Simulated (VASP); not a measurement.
Given:

```yaml
crystal:
  lattice:
    - [0.00000, 2.85484, 2.85484]
    - [2.85484, 0.00000, 2.85484]
    - [2.85484, 2.85484, 0.00000]
  atoms:
    - { symbol: Li, position: [0.25000, 0.25000, 0.25000] }
    - { symbol: Li, position: [0.75000, 0.75000, 0.75000] }
    - { symbol: S, position: [0.00000, 0.00000, 0.00000] }
```

All values below come from PBE GGA, VASP's PBE PAW potentials (set 64) (plane waves; VASP 6.6.1). Run with 520 eV cut-off, 9×9×9 Γ-centred mesh, Gaussian smearing of 0.010 eV, potentials Li_sv S.

### Question
Give the direction-averaged independent-particle dielectric function (no local fields, no excitons; a broadening of 0.1 eV leaves a tail below the gap, and fine structure carries the noise of the k-mesh).

### Answer

| ħω (eV) | ε₁ | ε₂ |
|---|---|---|
| 0.00 | 4.29 | 0.00 |
| 0.50 | 4.31 | 0.01 |
| 1.00 | 4.36 | 0.01 |
| 1.50 | 4.46 | 0.02 |
| 2.00 | 4.60 | 0.03 |
| 2.60 | 4.85 | 0.05 |
| 3.10 | 5.17 | 0.08 |
| 3.60 | 5.66 | 0.12 |
| 4.10 | 6.50 | 0.29 |
| 4.70 | 8.18 | 1.62 |
| 5.20 | 9.18 | 3.24 |
| 5.70 | 6.85 | 6.81 |
| 6.20 | 5.73 | 8.20 |
| 6.70 | 3.52 | 9.48 |
| 7.30 | 1.81 | 11.79 |
| 7.80 | -4.09 | 6.24 |
| 8.30 | -0.52 | 4.22 |
| 8.80 | -1.32 | 6.13 |
| 9.40 | -3.15 | 2.91 |
| 9.90 | -1.36 | 2.30 |
| 10.40 | -1.66 | 1.95 |
| 10.90 | -1.22 | 1.66 |
| 11.40 | -1.34 | 1.57 |
| 12.00 | -1.17 | 1.11 |
| 12.50 | -0.63 | 0.54 |
| 13.00 | -0.28 | 0.76 |
| 13.50 | -0.30 | 0.56 |
| 14.10 | 0.04 | 0.61 |
| 14.60 | -0.10 | 0.60 |
| 15.10 | 0.08 | 0.58 |
| 15.60 | 0.08 | 0.78 |
| 16.20 | -0.13 | 0.81 |
ε₂ peaks at 7.4 eV (height 12.7), 8.8 eV (height 6.1); ε₁(0) averages 4.29, so the electronic refractive index below the gap tends to √4.29 = 2.07.

The compound is Li2S in the antifluorite structure. It was relaxed first.
